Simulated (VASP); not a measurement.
# BaTiBH (P3m1) in VASP: a series of runs

Runs on BaTiBH. Level: PBE. Tasks: single point, relaxation of cell and atoms.

Everything below comes from runs of VASP 6.6.1. Logs are shortened: lines on timing, memory, paths and dates and some standing lists are left out, and cuts for length are marked.

### 1 Starting point

The structure is trigonal, space group P3m1 (No. 156). Conventional cell: a = 3.708 Å, b = 3.708 Å, c = 6.186 Å, α = 90.00°, β = 90.00°, γ = 120.00°. Ba (site symmetry 3m) has 3 B at 3.00 Å as nearest neighbours. Ti (site symmetry 3m) has 3 H at 2.24 Å and 3 B at 2.25 Å as nearest neighbours. Around B (site symmetry 3m) lie 1 H at 1.33 Å. Around H (site symmetry 3m) lie 1 B at 1.33 Å.

The cell comes from a database or a generator and needn't be the stable form of this composition.

### 2 Single point, PBE

File INCAR:

```
SYSTEM = BaTiBH
PREC = Accurate ; ENCUT = 520
EDIFF = 1E-7 ; ISMEAR = -1
SIGMA = 0.05 ; LREAL = .False.
LASPH = .True. ; NELM = 100
ALGO = Normal ; ISIF = 2
LWAVE = .False. ; LCHARG = .False.
GGA = PE ; NBANDS = 21
```

File KPOINTS:

```
Automatic mesh
0
Gamma
  7 7 6
  0 0 0
```

File POSCAR:

```
BaTiBH
1.0
    3.7078173664      0.0000000000      0.0000000000
   -1.8539086832      3.2110640319      0.0000000000
    0.0000000000      0.0000000000      6.1863207375
Ba Ti B H
1 1 1 1
Direct
    0.0000000000      0.0000000000      1.1268772786
    0.3333333333      0.6666666667      0.5768644127
    0.6666666667      0.3333333333      0.4668285229
    0.6666666667      0.3333333333      0.6818297858
```

Potentials or basis: VASP PAW PBE potentials, release 64 (Ba_sv, Ti_sv, B, H).

Launch:

```sh
> cat potpaw_PBE.64/Ba_sv/POTCAR potpaw_PBE.64/Ti_sv/POTCAR potpaw_PBE.64/B/POTCAR potpaw_PBE.64/H/POTCAR > POTCAR
> mpirun -np 1 vasp_std > vasp.out
```

OUTCAR:

```text
SYSTEM = BaTiBH
   PREC = Accurate
   ENCUT = 520
   EDIFF = 1E-7
   ISMEAR = -1
   LREAL = .False.
   LASPH = .True.
   NELM = 100
   ISIF = 2
   GGA = PE

 ion  position               nearest neighbor table
   1  0.000  0.000  0.127-   3 3.00   3 3.00   3 3.00   2 3.51   2 3.51   2 3.51
   2  0.333  0.667  0.577-   3 2.25   3 2.25   3 2.25   1 3.51   1 3.51   1 3.51
   3  0.667  0.333  0.467-   4 1.33   2 2.25   2 2.25   2 2.25   1 3.00   1 3.00   1 3.00
   4  0.667  0.333  0.682-   3 1.33

  LATTYP: Found a hexagonal cell.
 ALAT       =     3.7078173664
 C/A-ratio  =     1.6684534663

  Lattice vectors:

 A1 = (   3.7078173664,   0.0000000000,   0.0000000000)
 A2 = (  -1.8539086832,   3.2110640319,   0.0000000000)
 A3 = (   0.0000000000,   0.0000000000,   6.1863207375)

Analysis of symmetry for initial positions (statically):
=====================================================================
 Subroutine PRICEL returns:
 Original cell was already a primitive cell.

 Routine SETGRP: Setting up the symmetry group for a
 hexagonal supercell.

 Subroutine GETGRP returns: Found  6 space group operations
 (whereof  6 operations were pure point group operations)
 out of a pool of 24 trial point group operations.

The static configuration has the point symmetry C_3v.

Analysis of symmetry for dynamics (positions and initial velocities):
=====================================================================
 Subroutine PRICEL returns:
 Original cell was already a primitive cell.

 Routine SETGRP: Setting up the symmetry group for a
 hexagonal supercell.

 Subroutine GETGRP returns: Found  6 space group operations
 (whereof  6 operations were pure point group operations)
 out of a pool of 24 trial point group operations.

The dynamic configuration has the point symmetry C_3v.

 Subroutine INISYM returns: Found  6 space group operations
 (whereof  6 operations are pure point group operations),
 and found     1 'primitive' translations

----------------------------------------------------------------------------------------

                                     Primitive cell

  volume of cell :      73.6546

  direct lattice vectors                    reciprocal lattice vectors
     3.707817366  0.000000000  0.000000000     0.269700447  0.155711626  0.000000000
    -1.853908683  3.211064032  0.000000000     0.000000000  0.311423251  0.000000000
     0.000000000  0.000000000  6.186320737     0.000000000  0.000000000  0.161646970

  length of vectors
     3.707817366  3.707817366  6.186320737     0.311423251  0.311423251  0.161646970

  position of ions in fractional coordinates (direct lattice)
     0.000000000  0.000000000  0.126877279
     0.333333333  0.666666667  0.576864413
     0.666666667  0.333333333  0.466828523
     0.666666667  0.333333333  0.681829786

  ion indices of the primitive-cell ions
   primitive index   ion index
                 1           1
                 2           2
                 3           3
                 4           4

----------------------------------------------------------------------------------------

 KPOINTS: Automatic mesh

Automatic generation of k-mesh.
 Grid dimensions read from file:
 generate k-points for:    7    7    6

 Generating k-lattice:

  Cartesian coordinates                     Fractional coordinates (reciprocal lattice)
     0.038528635  0.022244518  0.000000000     0.142857143  0.000000000  0.000000000
     0.000000000  0.044489036  0.000000000     0.000000000  0.142857143  0.000000000
     0.000000000  0.000000000  0.026941162     0.000000000  0.000000000  0.166666667

  Length of vectors
     0.044489036  0.044489036  0.026941162

  Shift w.r.t. Gamma in fractional coordinates (k-lattice)
     0.000000000  0.000000000  0.000000000

 Subroutine IBZKPT returns following result:
 ===========================================

 Found     40 irreducible k-points:

 Following reciprocal coordinates:
            Coordinates               Weight
  0.000000  0.000000  0.000000      1.000000
  0.142857  0.000000  0.000000      6.000000
  0.285714 -0.000000  0.000000      6.000000
  0.428571  0.000000  0.000000      6.000000
  0.142857  0.142857  0.000000      6.000000
  0.285714  0.142857  0.000000     12.000000
[... 16 lines left out ...]
  0.000000  0.142857  0.333333      6.000000
  0.285714 -0.000000  0.333333      6.000000
 [... further k-points ...]
   k-points           NKPTS =     40   k-points in BZ     NKDIM =     40   number of bands    NBANDS=     21
   number of dos      NEDOS =    301   number of ions     NIONS =      4
   total plane-waves  NPLWV =  37632
   dimension x,y,z NGX =    28 NGY =   28 NGZ =   48
   dimension x,y,z NGXF=    56 NGYF=   56 NGZF=   96
   ions per type =               1   1   1   1
   NGX,Y,Z   is equivalent  to a cutoff of  12.55, 12.55, 12.90 a.u.
   NGXF,Y,Z  is equivalent  to a cutoff of  25.11, 25.11, 25.80 a.u.
 SYSTEM =  BaTiBH
   PREC   = accura    normal or accurate (medium, high low for compatibility)
   ISTART =      0    job   : 0-new  1-cont  2-samecut
   ICHARG =      2    charge: 1-file 2-atom 10-const
   ISPIN  =      1    spin polarized calculation?
   LNONCOLLINEAR =      F non collinear calculations
   LSORBIT =      F    spin-orbit coupling
   LASPH  =      T    aspherical Exc in radial PAW
   ENCUT  =  520.0 eV  38.22 Ry    6.18 a.u.   6.89  6.89 11.50*2*pi/ulx,y,z
   NELM   =    100;   NELMIN=  2; NELMDL= -5     # of ELM steps
   EDIFF  = 0.1E-06   stopping-criterion for ELM
   LREAL  =      F    real-space projection
   EDIFFG = 0.1E-05   stopping-criterion for IOM
   NSW    =      0    number of steps for IOM
   IBRION =     -1    ionic relax: 0-MD 1-quasi-New 2-CG
   NFREE  =      0    steps in history (QN), initial steepest desc. (CG)
   ISIF   =      2    stress and relaxation
   ISYM   =      2    0-nonsym 1-usesym 2-fastsym
   POTIM  = 0.5000    time-step for ionic-motion
   TEBEG  =    0.0;   TEEND  =   0.0 temperature during run
   PSTRESS=    0.0 pullay stress
   NELECT =      26.0000    total number of electrons
   NUPDOWN=      -1.0000    fix difference up-down
   EMIN   =  10.00;   EMAX   =-10.00  energy-range for DOS
   EFERMI =   0.00;   METHOD = LEGACY
   ISMEAR =    -1;   SIGMA  =   0.05  broadening in eV -4-tet -1-fermi 0-gaus
   EFERMI_NEDOS =   21; number of points for ismear=-14 and -15
   IALGO  =     38    algorithm
   IMIX   =      4    mixing-type and parameters
     AMIX     =   0.40;   BMIX     =  1.00
     AMIX_MAG =   1.60;   BMIX_MAG =  1.00
  volume/ion in A,a.u.               =      18.41       124.26
  Fermi-wavevector in a.u.,A,eV,Ry     =   1.156998  2.186410 18.213370  1.338645
  Thomas-Fermi vector in A             =   2.293614
   LORBIT       =      0    0 simple, 1 ext, 2 COOP (PROOUT), +10 PAW based schemes
   GGA     = PE    functional components
   LHFCALC =     F    Hartree Fock is set to
   AEXX    =    0.0000 exact exchange contribution
   IVDW    =     0    specifies the selected vdW correction
   LEPSILON=     F    determine dielectric tensor
   LRPA    =     F    only Hartree local field effects (RPA)
 non-spin polarized calculation
  energy-cutoff  :      520.00
  volume of cell :       73.65
 maximum number of plane-waves:      2000
   NGX = 13   NGY = 13   NGZ = 23

 number of electron      25.9999996 magnetization

 Free energy of the ion-electron system (eV)
  ---------------------------------------------------
  ext. energy  EPLUGINS =         0.00000000
  ---------------------------------------------------
  free energy    TOTEN  =       -18.90866664 eV

  energy without entropy =      -18.88936785  energy(sigma->0) =      -18.89901724

 E-fermi :   4.2529     XC(G=0):  -9.6168

 val. band max:        4.2431865532   @ k =   0.2857   0.2857   0.3333
 cond. band min:       4.3067594466   @ k =   0.2857   0.2857   0.1667
 fundamental gap:      0.0635728934
 Fermi energy:         4.2529471564

 k-point     1 :       0.0000    0.0000    0.0000
  band No.  band energies     occupation
      1     -52.6722      2.00000
      2     -28.9918      2.00000
      3     -28.8919      2.00000
      4     -28.8919      2.00000
      5     -23.8377      2.00000
      6      -9.1496      2.00000
[... 13 lines left out ...]
     20       9.3386      0.00000
     21       9.3386      0.00000

 k-point     2 :       0.1429    0.0000    0.0000
  band No.  band energies     occupation
      1     -52.6715      2.00000
      2     -28.9906      2.00000
      3     -28.9025      2.00000
      4     -28.8945      2.00000
      5     -23.7910      2.00000
      6      -9.0796      2.00000
[... 13 lines left out ...]
     20       8.9607      0.00000
     21       9.1528      0.00000

 k-point     3 :       0.2857   -0.0000    0.0000
  band No.  band energies     occupation
      1     -52.6698      2.00000
      2     -28.9879      2.00000
      3     -28.9264      2.00000
      4     -28.9004      2.00000
      5     -23.6833      2.00000
      6      -9.4560      2.00000
[... 13 lines left out ...]
     20       8.5332      0.00000
     21       9.2307      0.00000

 k-point     4 :       0.4286    0.0000    0.0000
  band No.  band energies     occupation
      1     -52.6685      2.00000
      2     -28.9856      2.00000
      3     -28.9454      2.00000
      4     -28.9051      2.00000
      5     -23.5938      2.00000
      6      -9.9975      2.00000
[... 13 lines left out ...]
     20       8.9199      0.00000
     21       9.4277      0.00000

 k-point     5 :       0.1429    0.1429    0.0000
  band No.  band energies     occupation
      1     -52.6703      2.00000
      2     -28.9886      2.00000
      3     -28.9183      2.00000
      4     -28.9002      2.00000
      5     -23.7136      2.00000
      6      -9.2057      2.00000
[... 13 lines left out ...]
     20       8.3848      0.00000
     21       9.3177      0.00000
[... 382 lines left out ...]
     20       9.5880      0.00000
     21       9.7633      0.00000

 k-point    22 :       0.1429    0.0000    0.3333
  band No.  band energies     occupation
      1     -52.6715      2.00000
      2     -28.9908      2.00000
      3     -28.9025      2.00000
      4     -28.8945      2.00000
      5     -23.7901      2.00000
      6      -9.1325      2.00000
[... 13 lines left out ...]
     20       8.8105      0.00000
     21       8.9349      0.00000

 k-point    23 :       0.0000    0.1429    0.3333
  band No.  band energies     occupation
      1     -52.6715      2.00000
      2     -28.9908      2.00000
      3     -28.9025      2.00000
      4     -28.8945      2.00000
      5     -23.7901      2.00000
      6      -9.1326      2.00000
[... 13 lines left out ...]
     20       8.5200      0.00000
     21       9.0292      0.00000

 k-point    24 :       0.2857   -0.0000    0.3333
  band No.  band energies     occupation
      1     -52.6698      2.00000
      2     -28.9880      2.00000
      3     -28.9263      2.00000
      4     -28.9004      2.00000
      5     -23.6829      2.00000
      6      -9.4494      2.00000
[... 13 lines left out ...]
     20       8.0218      0.00000
     21       9.3410      0.00000

 [... further k-points ...]
[... 5 lines left out ...]
  --------------------------------------------------------------------------------------
  -------------------------------------------------------------------------------------
  Total        0.2303708      0.2303708      0.3179483     -0.0000000      0.0000000      0.0000000
  in kB        5.0111603      5.0111603      6.9161975     -0.0000000      0.0000000      0.0000000
  external PRESSURE =       5.6461727 kB  Pullay stress =       0.0000000 kB

 VOLUME and BASIS-vectors are now :
 -----------------------------------------------------------------------------
  energy-cutoff  :      520.00
  volume of cell :       73.65
      direct lattice vectors                 reciprocal lattice vectors
     3.707817366  0.000000000  0.000000000     0.269700447  0.155711626  0.000000000
    -1.853908683  3.211064032  0.000000000     0.000000000  0.311423251  0.000000000
     0.000000000  0.000000000  6.186320737     0.000000000  0.000000000  0.161646970

 POSITION                                       TOTAL-FORCE (eV/Angst)
 -----------------------------------------------------------------------------------
      0.00000      0.00000      0.78490        -0.000000      0.000000     -0.091501
     -0.00000      2.14071      3.56867         0.000000     -0.000000      0.033529
      1.85391      1.07035      2.88795         0.000000     -0.000000      0.053672
      1.85391      1.07035      4.21802        -0.000000      0.000000      0.004300
 -----------------------------------------------------------------------------------
    total drift:                                0.000000     -0.000000     -0.000229

  FREE ENERGIE OF THE ION-ELECTRON SYSTEM (eV)
  ---------------------------------------------------
  free  energy   TOTEN  =       -18.9086666412 eV

  energy  without entropy=      -18.8893678459  energy(sigma->0) =      -18.89901724
```

It took 30 s on 1 thread of Intel Xeon 6975P-C (Granite Rapids), shared host; peak memory 0.23 GiB.

What came out:

- Free energy: -18.9087 eV
- Pressure: 0.6 GPa
- Largest force: 0.092 eV/Å
- Band gap on the k mesh: none (metal or under the smearing width)

Forces in eV/Å, atoms in the order of the input:
```
Ba   0.000  0.000 -0.092
Ti   0.000  0.000  0.034
B    0.000  0.000  0.054
H    0.000  0.000  0.004
```

Stress tensor (GPa, compression positive):
```
0.50 0.00 0.00
0.00 0.50 0.00
0.00 0.00 0.69
```

Levels at points of the mesh, in eV from the Fermi level:
| k point | band 9 | band 10 | band 11 | band 12 | band 13 | band 14 | band 15 | band 16 | band 17 | band 18 |
| --- | --- | --- | --- | --- | --- | --- | --- | --- | --- | --- |
| (0.00, 0.00, 0.00) | -9.13 | -3.07 | -1.38 | -1.38 | -1.37 | 0.78 | 1.10 | 1.10 | 2.66 | 2.66 |
| (0.00, 0.00, 0.50) | -8.79 | -3.96 | -1.40 | -1.40 | -0.30 | 0.26 | 0.99 | 0.99 | 2.93 | 2.93 |

### 3 Relaxation of cell and atoms, PBE

This run uses another cell than the first one, of 18.60 Å³/atom, 1.010 times its volume.

File INCAR:

```
PREC = Accurate
ENCUT = 600
EDIFF = 1E-7
ISMEAR = -1
SIGMA = 0.05
LREAL = F
LASPH = T
NELM = 80
ALGO = Normal
ISIF = 3
LWAVE = F
LCHARG = F
GGA = PE
IBRION = 2
NSW = 90
EDIFFG = -0.015
```

File KPOINTS:

```
regular mesh
0
Gamma
  7 7 6
```

File POSCAR:

```
BaTiBH
1.0
    4.1510000000      0.0000000000      0.0000000000
   -2.0755000000      3.5948714510      0.0000000000
    0.0000000000      0.0000000000      4.9850000000
Ba Ti B H
1 1 1 1
Direct
    0.0000000000      0.0000000000      0.9883000000
    0.3333333330      0.6666666670      0.4536000000
    0.6666666670      0.3333333330      0.5452000000
    0.6666666670      0.3333333330      0.8653000000
```

Potentials or basis: VASP PAW PBE potentials, release 64 (Ba_sv, Ti_sv, B, H).

Launch:

```sh
> cat potpaw_PBE.64/Ba_sv/POTCAR potpaw_PBE.64/Ti_sv/POTCAR potpaw_PBE.64/B/POTCAR potpaw_PBE.64/H/POTCAR > POTCAR
> mpirun -np 1 vasp_std > vasp.out
```

Wall time 15 min (1 thread of Intel Xeon 6975P-C (Granite Rapids), shared host); peak memory 0.28 GiB.

Results (log left out):

| Property | Result |
| --- | --- |
| Free energy | -18.9077 eV |
| Relaxed volume | 18.59 Å³/atom |
| Relaxed cell | a = 3.728 Å, b = 3.728 Å, c = 6.178 Å, α = 90.00°, β = 90.00°, γ = 120.00° |
| Space group after relaxing (to 0.05 Å) | P3m1 (No. 156) |
| Energy gained by relaxing | 279.6 meV/atom |
| Ionic steps | 44 |
| Pressure after relaxing | -0.1 GPa |
| Largest force after relaxing | 0.013 eV/Å |
| Band gap on the k mesh | none (metal or under the smearing width) |

Forces in eV/Å, atoms in the order of the input:
```
Ba   0.000  0.000  0.003
Ti   0.000  0.000  0.010
B    0.000  0.000 -0.013
H    0.000  0.000  0.000
```

The path:
```
step  energy change (eV)  largest force (eV/Å)  pressure (GPa)  volume (Å³)
   1              0.0000                1.8396           -3.09        74.39
   3             -0.3860                0.4590            3.14        67.83
   5             -0.3939                0.6202            2.24        68.43
   7             -0.4434                1.0341            0.87        71.10
   9             -0.5354                0.4922           -2.42        76.18
  11             -0.5852                0.5423           -2.75        77.14
  13             -0.6875                0.4221           -0.29        75.51
  15             -0.6963                0.3080           -1.22        76.18
  17             -0.7176                0.6513            0.24        74.19
  19             -0.7615                0.3516            1.31        71.76
  21             -0.7630                0.3285            1.72        71.08
  23             -0.7908                0.5945           -0.60        73.31
  25             -0.8302                0.1848           -1.57        74.67
  27             -0.8964                0.1232           -0.62        73.00
  29             -0.9088                0.2605           -0.17        72.15
  31             -1.0221                0.5441            0.98        69.84
  33             -1.0732                0.3142            0.57        71.72
  35             -1.0902                0.2590           -1.11        74.26
  37             -1.1094                0.0633           -0.08        74.00
  39             -1.1133                0.0707            0.07        73.95
  41             -1.1178                0.0707            0.08        74.12
  43             -1.1186                0.0215           -0.03        74.33
  44             -1.1186                0.0127           -0.06        74.36
```

Final structure:
```yaml
crystal:
  lattice:
    - [3.72809, 0.00000, 0.00000]
    - [-1.86404, 3.22862, 0.00000]
    - [0.00000, 0.00000, 6.17783]
  atoms:
    - { symbol: Ba, position: [0.00000, 0.00000, 0.12403] }
    - { symbol: Ti, position: [0.33333, 0.66667, 0.57618] }
    - { symbol: B, position: [0.66667, 0.33333, 0.46847] }
    - { symbol: H, position: [0.66667, 0.33333, 0.68371] }
```

Levels at points of the mesh, in eV from the Fermi level:
```csv
k point,band 10,band 11,band 12,band 13,band 14,band 15,band 16,band 17
"(0.00, 0.00, 0.00)",-3.06,-1.40,-1.37,-1.37,0.79,1.09,1.09,2.63
"(0.00, 0.00, 0.50)",-3.96,-1.40,-1.40,-0.27,0.24,0.97,0.97,2.91
```

Spin-orbit coupling is left out, which matters for the levels of Ba.
